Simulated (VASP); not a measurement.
OSZICAR of a VASP run on SrO (relaxed from the rock salt structure, space group Fm-3m):

File OSZICAR:
```
       N       E                     dE             d eps       ncg     rms          rms(c)
DAV:   1     0.850608039465E+02    0.85061E+02   -0.99087E+03   840   0.153E+03
DAV:   2    -0.108220896884E+02   -0.95883E+02   -0.86759E+02  1128   0.276E+02
DAV:   3    -0.143560905825E+02   -0.35340E+01   -0.35010E+01  1112   0.508E+01
DAV:   4    -0.144498541331E+02   -0.93764E-01   -0.93739E-01  1068   0.748E+00
DAV:   5    -0.144522901564E+02   -0.24360E-02   -0.24360E-02  1120   0.940E-01    0.244E+01
DAV:   6    -0.124955532176E+02    0.19567E+01   -0.88200E+00   948   0.249E+01    0.274E+01
DAV:   7    -0.124068897911E+02    0.88663E-01   -0.41802E-01  1024   0.632E+00    0.162E+01
DAV:   8    -0.123826178269E+02    0.24272E-01   -0.12200E-01   952   0.383E+00    0.114E+00
DAV:   9    -0.123821989584E+02    0.41887E-03   -0.12448E-02  1180   0.968E-01    0.203E-01
DAV:  10    -0.123824071532E+02   -0.20819E-03   -0.82279E-04   916   0.305E-01    0.107E-01
DAV:  11    -0.123824297066E+02   -0.22553E-04   -0.76357E-05  1012   0.839E-02    0.342E-02
DAV:  12    -0.123824334379E+02   -0.37313E-05   -0.15582E-05  1100   0.382E-02    0.748E-03
DAV:  13    -0.123824330786E+02    0.35935E-06   -0.19713E-06   940   0.148E-02
   1 F= -.87502213E+01 E0= -.87502213E+01  d E =-.875022E+01
```

**Question.** Which electronic solver shows in the log?

**Answer.** It is blocked Davidson (ALGO = Normal, or the opening steps of other solvers). The INCAR had ALGO = Normal.

**Question.** Can the final energy be trusted as converged?

**Answer.** Self-consistency was reached. It stopped with EDIFF = 1E-6, NELM = 100, NSW = 40 and EDIFFG = -0.02 after 1 ionic step (PBEsol GGA, plane waves, VASP's PBE PAW potentials (set 64)).

The structure was generated: SrO was put into the rock salt type (Fm-3m), its known phase at ambient pressure. This run relaxes it under an external pressure of 20 GPa (PSTRESS = 200), so F in the last line is the enthalpy, which includes the pV term. The energy itself is that of the last DAV line, -12.382 eV.
